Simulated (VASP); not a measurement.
Method: PBE GGA, VASP's PBE PAW potentials (set 64) (plane waves; VASP).

Input for VASP

### KPOINTS
```
kpoints
0
gamma
 7 7 4
0 0 0
```

### INCAR
```
ALGO  =  Normal
EDIFF  =  1E-6
EDIFFG  =  -0.02
ENCUT  =  500
GGA  =  PE
IBRION  =  2
ISIF  =  3
ISMEAR  =  0
LASPH  =  .TRUE.
LCHARG  =  .FALSE.
LMAXMIX  =  4
LREAL  =  .FALSE.
LWAVE  =  .FALSE.
NELM  =  100
NSW  =  40
PREC  =  Accurate
PSTRESS  =  200
SIGMA  =  0.05
SYSTEM  =  SnS2
```

### POSCAR
```
SnS2
1
    1.7965463022    -3.1117110783     0.0000000000
    1.7965463022     3.1117110783     0.0000000000
    0.0000000000     0.0000000000     5.2849854909
Sn S
1 2
Direct
  0.0000000000   0.0000000000   0.0000000000
  0.3333330000   0.6666670000   0.2784897398
  0.6666670000   0.3333330000   0.7215102602
```

POTCAR, in this order: Sn_d S (PBE.64 set). Program: vasp_std.

Energy and stress use the plane-wave basis of the starting cell. Without a dispersion term in the relaxation, distances and binding between the weakly bound layers, chains or molecules are unreliable, and so is what depends on them.

What does the run give for the energy per atom (σ→0), volume per atom?

- energy per atom (σ→0) = -397.8 kJ/mol of atoms
- volume per atom = 17.93 Å^3/atom

### OSZICAR
```
...
DAV:   1    -0.123735147014E+02   -0.42125E-01   -0.12490E-01  1261   0.626E+00    0.477E-01
DAV:   2    -0.123698500716E+02    0.36646E-02   -0.89597E-03  1223   0.172E+00    0.208E-01
DAV:   3    -0.123686895131E+02    0.11606E-02   -0.30157E-03  1222   0.990E-01    0.468E-02
DAV:   4    -0.123686624360E+02    0.27077E-04   -0.21420E-04  1078   0.135E-01    0.271E-02
DAV:   5    -0.123686395066E+02    0.22929E-04   -0.15974E-05  1427   0.550E-02    0.598E-03
DAV:   6    -0.123686381529E+02    0.13537E-05   -0.15908E-06   672   0.125E-02    0.252E-03
DAV:   7    -0.123686379605E+02    0.19234E-06   -0.33642E-07   503   0.661E-03
  10 F= -.56524336E+01 E0= -.56524336E+01  d E =-.184724E-03
```

The compound is SnS2 in the 1T layered structure. This run relaxes it under an external pressure of 20 GPa. Symmetry was kept, so distortions that lower it aren't found.
